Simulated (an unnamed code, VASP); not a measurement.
# Mo4F (F/Mo(100)): VASP beside the unnamed code, part 2 of 3

Aim: how closely do two programs agree when they are given the same cell, functional and k mesh? Of the first pair: The structure shown is the start of the unnamed-code relaxation below; VASP solves that cell, so the two are compared at the walk's first step.

VASP 6.6.1 and the unnamed code.

So far: Starting point; the unnamed code: relaxation, PBE.

## (3) VASP: single point, PBE, start cell, pair 1

Level of this step: PBE, no spin polarisation; plane waves and PAW (Mo_sv, F) (VASP).

The same cell, functional, mesh and smearing now go to VASP, with its own data sets.

Lines of VASP's logs that name or quote its potential files are left out.

INCAR reads:

```
SYSTEM = Mo4F
PREC = Accurate
ENCUT = 520
EDIFF = 1E-06
NELM = 120
ISMEAR = -1
SIGMA = 0.1
LREAL = .FALSE.
ALGO = Normal
GGA = PE
NBANDS = 39
LASPH = .TRUE.
LORBIT = 11
LWAVE = .FALSE.
LCHARG = .FALSE.
ISIF = 2
LDIPOL = .TRUE.
IDIPOL = 3
DIPOL = 0.5 0.5 0.515
LVHAR = .TRUE.
GGA_COMPAT = .FALSE.
NELMDL = -8
KPAR = 4
```

POSCAR reads:

```
Mo4F
1.0
    3.1500000000      0.0000000000      0.0000000000
    0.0000000000      3.1500000000      0.0000000000
    0.0000000000      0.0000000000     23.1988362761
Mo F
4 1
Direct
    0.5000000000      0.5000000000      0.3879504943
    0.0000000000      0.0000000000      0.4558418308
    0.5000000000      0.5000000000      0.5266200362
    0.0000000000      0.0000000000      0.5861861275
    0.5000000000      0.5000000000      0.6120494938
```

KPOINTS reads:

```
Automatic mesh
0
Gamma
12 12 1
0 0 0
```

PAW data sets: Mo_sv and F (PBE family, release 64).

Launch:

```bash
> mpirun -np 4 vasp_std
```

Numbers of over 12 decimals in the logs are rounded to 6 here.

Log:

```text
[banner, memory and clock lines left out]
running    4 mpi-ranks, on    1 nodes
 distrk:  each k-point on    1 cores,    4 groups
 distr:  one band on    1 cores,    1 groups

 POSCAR found type information on POSCAR MoF
 POSCAR found :  2 types and       5 ions
 LDA part: xc-table for (Slater+PW92), standard interpolation
 POSCAR, INCAR and KPOINTS ok, starting setup
 FFT: planning ... GRIDC
 FFT: planning ... GRID_SOFT
 FFT: planning ... GRID
 WAVECAR not read
 entering main loop
       N       E                     dE             d eps       ncg     rms          rms(c)
DAV:   1     0.642618384436E+03    0.64262E+03   -0.38967E+04  2824   0.142E+03
DAV:   2    -0.197597788413E+02   -0.66238E+03   -0.64463E+03  2644   0.422E+02
DAV:   3    -0.468318960503E+02   -0.27072E+02   -0.25645E+02  2678   0.785E+01
DAV:   4    -0.477949916833E+02   -0.96310E+00   -0.93998E+00  2924   0.117E+01
DAV:   5    -0.478196487949E+02   -0.24657E-01   -0.24554E-01  2744   0.163E+00
DAV:   6    -0.478205570522E+02   -0.90826E-03   -0.90750E-03  2955   0.248E-01
DAV:   7    -0.478205841325E+02   -0.27080E-04   -0.27074E-04  2588   0.371E-02
DAV:   8    -0.478205855542E+02   -0.14217E-05   -0.14214E-05  2180   0.707E-03    0.294E+01
DAV:   9    -0.473815329867E+02    0.43905E+00   -0.41687E+01  2795   0.325E+01    0.193E+01
DAV:  10    -0.547969001183E+02   -0.74154E+01   -0.10945E+02  2882   0.428E+01    0.190E+01
DAV:  11    -0.580919990221E+02   -0.32951E+01   -0.11944E+02  3234   0.358E+01    0.214E+01
DAV:  12    -0.429700311676E+02    0.15122E+02   -0.55130E+01  3020   0.200E+01    0.474E+00
DAV:  13    -0.433604073855E+02   -0.39038E+00   -0.79935E+00  2724   0.106E+01    0.445E+00
DAV:  14    -0.431750546281E+02    0.18535E+00   -0.77264E-01  2769   0.479E+00    0.269E+00
[...]
DAV:  25    -0.430943119380E+02   -0.61626E-04   -0.12165E-05  2254   0.187E-02    0.757E-03
DAV:  26    -0.430943380788E+02   -0.26141E-04   -0.95655E-06  2228   0.142E-02    0.303E-03
DAV:  27    -0.430943438047E+02   -0.57260E-05   -0.11513E-06  1588   0.361E-03    0.281E-03
DAV:  28    -0.430943452759E+02   -0.14711E-05   -0.10137E-06  1559   0.450E-03    0.136E-03
DAV:  29    -0.430943464439E+02   -0.11680E-05   -0.15103E-07  1379   0.161E-03    0.998E-04
DAV:  30    -0.430943485477E+02   -0.21038E-05   -0.30480E-07  1475   0.117E-03    0.791E-04
DAV:  31    -0.430943496824E+02   -0.11347E-05   -0.12520E-07  1400   0.854E-04    0.431E-04
DAV:  32    -0.430943505908E+02   -0.90849E-06   -0.15684E-07  1346   0.989E-04
   1 F= -.43094351E+02 E0= -.43004816E+02  d E =-.179068E+00
```

From OUTCAR (step 3):

```text
ion  position               nearest neighbor table
   1  0.500  0.500  0.388-   2 2.73   2 2.73   2 2.73   2 2.73   3 3.22
   2  0.000  0.000  0.456-   1 2.73   1 2.73   1 2.73   1 2.73   3 2.77   3 2.77   3 2.77   3 2.77
                             4 3.02
   3  0.500  0.500  0.527-   5 1.98   4 2.62   4 2.62   4 2.62   4 2.62   2 2.77   2 2.77   2 2.77
                             2 2.77   1 3.22
   4  0.000  0.000  0.586-   5 2.31   5 2.31   5 2.31   5 2.31   3 2.62   3 2.62   3 2.62   3 2.62
                             2 3.02
   5  0.500  0.500  0.612-   3 1.98   4 2.31   4 2.31   4 2.31   4 2.31

  LATTYP: Found a simple tetragonal cell.
 ALAT       =     3.1500000000
 C/A-ratio  =     7.3647099289

 Subroutine GETGRP returns: Found  8 space group operations
 (whereof  8 operations were pure point group operations)

The static configuration has the point symmetry C_4v.

 Found     28 irreducible k-points:

   k-points           NKPTS =     28   k-points in BZ     NKDIM =     28   number of bands    NBANDS=     39

   dimension x,y,z NGX =    24 NGY =   24 NGZ =  180
   dimension x,y,z NGXF=    48 NGYF=   48 NGZF=  360

   ENCUT  =  520.0 eV  38.22 Ry    6.18 a.u.   5.86  5.86 43.13*2*pi/ulx,y,z

   NELECT =      63.0000    total number of electrons

 k-points in reciprocal lattice and weights: Automatic mesh
   0.00000000  0.00000000  0.00000000       0.007
   0.08333333  0.00000000  0.00000000       0.028
   0.16666667  0.00000000  0.00000000       0.028
   0.25000000  0.00000000  0.00000000       0.028
   0.33333333  0.00000000  0.00000000       0.028
   0.41666667  0.00000000  0.00000000       0.028
   0.50000000  0.00000000  0.00000000       0.014
   0.08333333  0.08333333  0.00000000       0.028
   0.16666667  0.08333333  0.00000000       0.056
[...]
0.50000000  0.41666667  0.00000000       0.028
   0.50000000  0.50000000  0.00000000       0.007

 dipolmoment           0.000000      0.000000     -0.070015 electrons x Angstroem

 average (electrostatic) potential at core
       1 -79.9321       2 -80.1720       3 -80.2962       4 -80.1335       5 -81.8769

 E-fermi :   1.4563

 k-point     1 :       0.0000    0.0000    0.0000
  band No.  band energies     occupation
    ...
     29       0.3727      1.99996
     30       0.5605      1.99974
     31       0.8724      1.99419
     32       0.8724      1.99419
     33       1.4059      1.24661
     34       1.6341      0.28896
     35       1.6835      0.18692
     36       2.3509      0.00026
     37       2.4107      0.00014
     38       2.4107      0.00014
    ...

 k-point     2 :       0.0833    0.0000    0.0000
  band No.  band energies     occupation
    ...
     30       0.8107      1.99686
     31       0.8992      1.99242
     32       0.9053      1.99194
     33       1.4333      1.11421
     34       1.5250      0.66913
     35       1.7813      0.07464
     36       2.4190      0.00013
     37       2.5229      0.00005
     38       2.5763      0.00003
     39       3.7017      0.00000

 k-point     3 :       0.1667    0.0000    0.0000
  band No.  band energies     occupation
    ...
     29       0.4494      1.99992
     30       0.8378      1.99589
     31       0.9684      1.98489
     32       1.0317      1.97175
     33       1.2230      1.82310
     34       1.6833      0.18719
     35       2.2354      0.00083
     36       2.6190      0.00002
     37       2.7688      0.00000
     38       2.8860      0.00000
    ...

  Total        2.0419648      2.0419648      3.6428068      0.0000000      0.0000000     -0.0000000
  in kB       14.2125343     14.2125343     25.3547550      0.0000000      0.0000000     -0.0000000
  external PRESSURE =      17.9266079 kB  Pullay stress =       0.0000000 kB

  energy-cutoff  :      520.00
  volume of cell :      230.19
      direct lattice vectors                 reciprocal lattice vectors
     3.150000000  0.000000000  0.000000000     0.317460317  0.000000000  0.000000000
     0.000000000  3.150000000  0.000000000     0.000000000  0.317460317  0.000000000
     0.000000000  0.000000000 23.198836276     0.000000000  0.000000000  0.043105610

 POSITION                                       TOTAL-FORCE (eV/Angst)
 -----------------------------------------------------------------------------------
      1.57500      1.57500      9.00000         0.000000     -0.000000      1.645245
      0.00000      0.00000     10.57500         0.000000     -0.000000     -1.290149
      1.57500      1.57500     12.21697         0.000000      0.000000     -3.132683
      0.00000      0.00000     13.59884         0.000000     -0.000000     -2.299872
      1.57500      1.57500     14.19884         0.000000      0.000000      5.077459
 -----------------------------------------------------------------------------------
    total drift:                                0.000000     -0.000000      0.000189

  FREE ENERGIE OF THE ION-ELECTRON SYSTEM (eV)
  ---------------------------------------------------
  free  energy   TOTEN  =       -43.0943505908 eV

  energy  without entropy=      -42.9152822923  energy(sigma->0) =      -43.00481644

 vacuum level on the upper side and lower side of the slab         4.052         5.329

 total charge
# of ion       s       p       d       tot
------------------------------------------
    1        2.338   6.067   3.912  12.318
    2        2.372   6.188   3.879  12.439
    3        2.377   6.214   4.072  12.662
    4        2.296   6.088   4.214  12.598
    5        1.754   4.365   0.000   6.119
--------------------------------------------------
tot         11.137  28.921  16.077  56.135

[... 3 further parts left out ...]
```

This run has no spin polarisation, so a moment on Mo, if there is one, isn't seen. Its electron count is odd, so without a moment it is a metal by construction.

## (4) Comparison

Known differences besides the potentials themselves: the cutoff is 420 eV in the unnamed code and 520 eV in VASP. Total energies have different zeros and are not compared.

Forces (eV/Å; atoms numbered as in POSCAR):

```tsv
atom	unnamed code x, y, z	VASP x, y, z
Mo1	0.000, 0.000, 1.670	0.000, 0.000, 1.645
Mo2	0.000, 0.000, -1.287	0.000, 0.000, -1.290
Mo3	0.000, 0.000, -3.017	0.000, 0.000, -3.133
Mo4	0.000, 0.000, -2.327	0.000, 0.000, -2.300
F5	0.000, 0.000, 4.961	0.000, 0.000, 5.077
```

The forces differ by 44 meV/Å r.m.s., which is 2.5 % of the r.m.s. force of 1.737 eV/Å (both taken over all components). Where the cell holds vacuum, a pressure given here is an average over it and none of the material.

## (5) the unnamed code: relaxation, PBE

This run makes the geometry at which the two programs are then compared.

The structure compared here is the end of the unnamed-code relaxation.

This is the run of step 2 again, met here at its other cell.

## (6) VASP: single point, PBE, relaxed atoms in a fixed cell, pair 2

The same cell, functional, mesh and smearing now go to VASP, with its own data sets.

Changes to INCAR since step 3:

```diff
@@ -18,3 +18,3 @@
 IDIPOL = 3
-DIPOL = 0.5 0.5 0.515
+DIPOL = 0.5 0.5 0.52
 LVHAR = .TRUE.
```

POSCAR reads:

```
Mo4F
1.0
    3.1500000000      0.0000000000      0.0000000000
    0.0000000000      3.1500000000      0.0000000000
    0.0000000000      0.0000000000     23.1988362761
Mo F
4 1
Direct
    0.5000000000      0.5000000000      0.3879504943
    0.0000000000      0.0000000000      0.4558418308
    0.5000000000      0.5000000000      0.5245689703
    0.0000000000      0.0000000000      0.5872202005
    0.5000000000      0.5000000000      0.6442994554
```

KPOINTS is that of step 3.

Launch:

```bash
> mpirun -np 4 vasp_std
```

Log:

```text
[... set-up lines as in an earlier step ...]
 entering main loop
       N       E                     dE             d eps       ncg     rms          rms(c)
DAV:   1     0.628912808548E+03    0.62891E+03   -0.38838E+04  2808   0.142E+03
DAV:   2    -0.226543788174E+02   -0.65157E+03   -0.63430E+03  2654   0.419E+02
DAV:   3    -0.486410855309E+02   -0.25987E+02   -0.24722E+02  2683   0.768E+01
DAV:   4    -0.495194014120E+02   -0.87832E+00   -0.85699E+00  2883   0.114E+01
[...]
DAV:  29    -0.446373652838E+02   -0.30777E-05   -0.12881E-06  1612   0.519E-03    0.121E-03
DAV:  30    -0.446373672795E+02   -0.19957E-05   -0.36126E-07  1346   0.252E-03    0.698E-04
DAV:  31    -0.446373682155E+02   -0.93594E-06   -0.11871E-07  1253   0.163E-03
   1 F= -.44637368E+02 E0= -.44559068E+02  d E =-.156601E+00
```

Parts of OUTCAR (step 6):

```text
  Total       -5.7802947     -5.7802947     -2.5637606      0.0000000      0.0000000      0.0000000
  in kB      -40.2321511    -40.2321511    -17.8443502      0.0000000      0.0000000      0.0000000
  external PRESSURE =     -32.7695508 kB  Pullay stress =       0.0000000 kB

 POSITION                                       TOTAL-FORCE (eV/Angst)
 -----------------------------------------------------------------------------------
      1.57500      1.57500      9.00000        -0.000000      0.000000      1.659992
      0.00000      0.00000     10.57500         0.000000     -0.000000     -1.693397
      1.57500      1.57500     12.16939        -0.000000      0.000000     -0.001805
      0.00000      0.00000     13.62283        -0.000000     -0.000000      0.030534
      1.57500      1.57500     14.94700        -0.000000     -0.000000      0.004676
 -----------------------------------------------------------------------------------
    total drift:                                0.000000     -0.000000     -0.000165

  FREE ENERGIE OF THE ION-ELECTRON SYSTEM (eV)
  ---------------------------------------------------
  free  energy   TOTEN  =       -44.6373682155 eV

  energy  without entropy=      -44.4807674027  energy(sigma->0) =      -44.55906781

[... 2 parts as in an earlier step ...]

[... 1 further part left out ...]
[key lines of the parts left out:]
E-fermi :   0.0537
```

## (7) Comparison

Compared:

```tsv
quantity	unnamed code	VASP	difference
work function, lower of the two faces (eV)	3.85	3.84	0.00
work function, higher of the two faces (eV)	6.14	6.16	-0.02
```

Forces (eV/Å; atoms numbered as in POSCAR):

```tsv
atom	unnamed code x, y, z	VASP x, y, z
Mo1	0.000, 0.000, 1.686	0.000, 0.000, 1.660
Mo2	0.000, 0.000, -1.689	0.000, 0.000, -1.693
Mo3	0.000, 0.000, 0.003	0.000, 0.000, -0.002
Mo4	0.000, 0.000, 0.000	0.000, 0.000, 0.031
F5	0.000, 0.000, 0.000	0.000, 0.000, 0.005
```

The forces differ by 10 meV/Å r.m.s., which is 1.7 % of the r.m.s. force of 0.612 eV/Å (both taken over all components). Where the cell holds vacuum, a pressure given here is an average over it and none of the material.

## (8) the unnamed code: relaxation, PBE

This run makes the geometry at which the two programs are then compared. This pair takes another composition, Mo8F, with 18 atoms.

The structure compared here is the end of the unnamed-code relaxation.

input.yaml reads:

```yaml
crystal:
  lattice:
    - [6.3, 0.0, 0.0]
    - [0.0, 6.3, 0.0]
    - [0.0, 0.0, 23.1988362761]
  atoms:
    - { symbol: Mo, position: [0.25, 0.25, 0.3879504943] }
    - { symbol: Mo, position: [0.0, 0.0, 0.4558418308] }
    - { symbol: Mo, position: [0.25, 0.25, 0.5266200292] }
    - { symbol: Mo, position: [0.0, 0.0, 0.5861861394] }
    - { symbol: Mo, position: [0.25, 0.75, 0.3879504943] }
    - { symbol: Mo, position: [0.0, 0.5, 0.4558418308] }
    - { symbol: Mo, position: [0.25, 0.75, 0.5266200292] }
    - { symbol: Mo, position: [0.0, 0.5, 0.5861861394] }
    - { symbol: Mo, position: [0.75, 0.25, 0.3879504943] }
    - { symbol: Mo, position: [0.5, 0.0, 0.4558418308] }
    - { symbol: Mo, position: [0.75, 0.25, 0.5266200292] }
    - { symbol: Mo, position: [0.5, 0.0, 0.5861861394] }
    - { symbol: Mo, position: [0.75, 0.75, 0.3879504943] }
    - { symbol: Mo, position: [0.5, 0.5, 0.4558418308] }
    - { symbol: Mo, position: [0.75, 0.75, 0.5266200292] }
    - { symbol: Mo, position: [0.5, 0.5, 0.5861861394] }
    - { symbol: F, position: [0.25, 0.25, 0.6120495057] }
    - { symbol: F, position: [0.75, 0.75, 0.6120495057] }
kpoints:
  mp_grid: { grid: [6, 6, 1] }
hamiltonian:
  xc: pbe
scf:
  occupations: { method: fermi_dirac, width: 0.1 }
  convergence: { dr2_threshold: 1.0e-08 }
efield:
  axis: 3
  dipole_correction: true
  ramp_position: 0.97
  ramp_width: 0.06
relax:
  f_tol: 0.02
  max_steps: 60
  constraints: [{ sites: [0, 1, 4, 5, 8, 9, 12, 13] }]
output:
  dos: { projected: true, e_range: [-8, 4] }
  write_potential: true
  write_density: true
  volumetric_format: npy
  elf: true
```

Launch:

```bash
> dft run input.yaml --threads 4 --pin off --max-ram 16384MiB --backend cpu --events-out ev --progress --plain --runs-dir out
```

Log:

```text
[...]
Crystal: 18 atoms, lattice volume = 920.762 Å³
Basis set: ecut = 420 eV, 18001 PW (Γ), exchange–correlation on 90×90×320 points (8 copies of the dense FFT grid, shifted against one another)
Bands: 143, of which v1, the nominal top of the filled ones, is band 119 counted from 1 (118 counted from 0)
Symmetry: 16 space group operations
[...]
k-points: 10 of 36
[...]
- { symbol: Mo, position: [0.250000, 0.750000, 0.387950] }
    - { symbol: Mo, position: [0.0, 0.500000, 0.455842] }
    - { symbol: Mo, position: [0.250000, 0.750000, 0.526228] }
    - { symbol: Mo, position: [4.966432770797118e-19, 0.500000, 0.586880] }
[...]
- { symbol: Mo, position: [0.750000, 0.750000, 0.387950] }
    - { symbol: Mo, position: [0.500000, 0.500000, 0.455842] }
    - { symbol: Mo, position: [0.750000, 0.750000, 0.524577] }
    - { symbol: Mo, position: [0.500000, 0.500000, 0.586880] }
    - { symbol: F, position: [0.250000, 0.250000, 0.647623] }
    - { symbol: F, position: [0.750000, 0.750000, 0.647623] }
```

It took 5.3 min on 4 threads of Arm Neoverse V1, shared host; peak memory 3.3 GiB.

(Part 2 of 3 ends here.)

[Lines on the potential files, build, host, timing and source positions are cut from VASP's logs without a mark.]

[Logs are printed without paths, hosts, clocks, repeated set-up lines and the standing remarks that a program may print on its own settings, such as how far it seeks lower states.]

[Hosts, paths, dates, database ids (printed as entryN), source tags and the programs' standing remarks are cut or masked in the printed files.]

[VASP runs that did not converge can be left out without a line of their own.]
